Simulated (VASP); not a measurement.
VASP runs on MoSe2 (space group P6_3/mmc) share one base input (LDA (Ceperley-Alder, Perdew-Zunger), plane waves, VASP's LDA PAW potentials (set 64)) and change the settings named in each case.

**POSCAR**
```
MoSe2
1
    3.2535320000     0.0000000000     0.0000000000
   -1.6267660000     2.8176420000     0.0000000000
    0.0000000000     0.0000000000    13.5939080000
Mo Se
2 4
Direct
  0.0000000000   0.0000000000   0.2500000000
  0.0000000000   0.0000000000   0.7500000000
  0.3333330000   0.6666670000   0.3689500000
  0.6666670000   0.3333330000   0.6310500000
  0.6666670000   0.3333330000   0.8689500000
  0.3333330000   0.6666670000   0.1310500000
```

### KPOINTS
```
Regular mesh
0
Gamma
12 12 3
```

### INCAR
```
! general
SYSTEM =MoSe2
PREC   =Accurate
ENCUT  =300
LREAL  =.False.
LASPH  =.True.

! electronic loop
EDIFF  =1E-6
NELM   =100
ALGO   =Normal
LMAXMIX=4

! smearing
ISMEAR =0
SIGMA  =0.01

! ions
ISIF   =2

! output
LWAVE  =.False.
LCHARG =.False.
```

POTCAR, in this order: Mo_sv Se (LDA.64 set). Program: vasp_std.

```tsv
change	E(σ→0) (eV/atom)	pressure (GPa)	−TS (eV)
base run	-7.5199	3.15	0.0000
EDIFF = 1E-09, ENCUT = 420, KPOINTS 17×17×5 Γ-centred mesh	-7.5189	3.20	0.0000
ENCUT = 180, KPOINTS 3×3×3 Γ-centred mesh	-7.3409	-37.79	0.0000
KPOINTS 4×4×4 Γ-centred mesh shifted by (0.5, 0.5, 0.5)	-7.5129	3.25	0.0000
ENCUT = 240, GGA = PS, ISMEAR = 1, SIGMA = 0.136, KPOINTS 2×2×2 Γ-centred mesh, POTCAR Mo_sv Se (PBE.64 set)	-6.8628	4.93	0.0011
ENCUT = 150, KPOINTS 8×8×8 Γ-centred mesh	-6.4143	-123.86	0.0000
EDIFF = 1E-03, ENCUT = 150, GGA = PS, ISMEAR = -1, SIGMA = 0.136, KPOINTS 4×4×4 Γ-centred mesh shifted by (0.5, 0.5, 0.5), POTCAR Mo_sv Se (PBE.64 set)	-6.1385	-129.52	-0.0042
AEXX = 0.25, GGA = PE, HFSCREEN = 0.2, ISYM = 3, LHFCALC = .TRUE., PRECFOCK = Fast, KPOINTS 2×2×2 Γ-centred mesh, POTCAR Mo_sv Se (PBE.64 set)	-7.8462	7.00	0.0000
```
 Energies of different potentials or functionals have different zeros.  The large negative pressures at 150 and 180 eV are Pulay errors of the low cutoff, not real tension; from 300 to 420 eV the pressure hardly moves.

Left out are runs that ran out of time, are held back, or changed the cell or the kind of run, fixed moments of cells without a moment, rows past the twelfth, gaps on odd meshes, pressures of charged cells and columns that move by less than the noise.

The structure comes from a computed database's MoSe2 entry; how it stands against other phases isn't given here. The cell was not relaxed at this level, its lattice was scaled by up to 2.5 %.
